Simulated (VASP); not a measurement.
Calculation: PBEsol GGA, VASP's PBE PAW potentials (set 64) (plane waves; VASP). Each cell was relaxed at this level, without spin-orbit coupling.

Task: Which of these comes out without a gap?
A. HgBr2, Cmc2_1 (36)
B. MoPt2, Immm (71)
C. BeSe, F-43m (216)
D. BaS, Fm-3m (225)

Result: B, MoPt2, Immm (71). The others have gaps of 2.46 eV (BeSe, F-43m (216)), 1.96 eV (BaS, Fm-3m (225)), 2.10 eV (HgBr2, Cmc2_1 (36)).
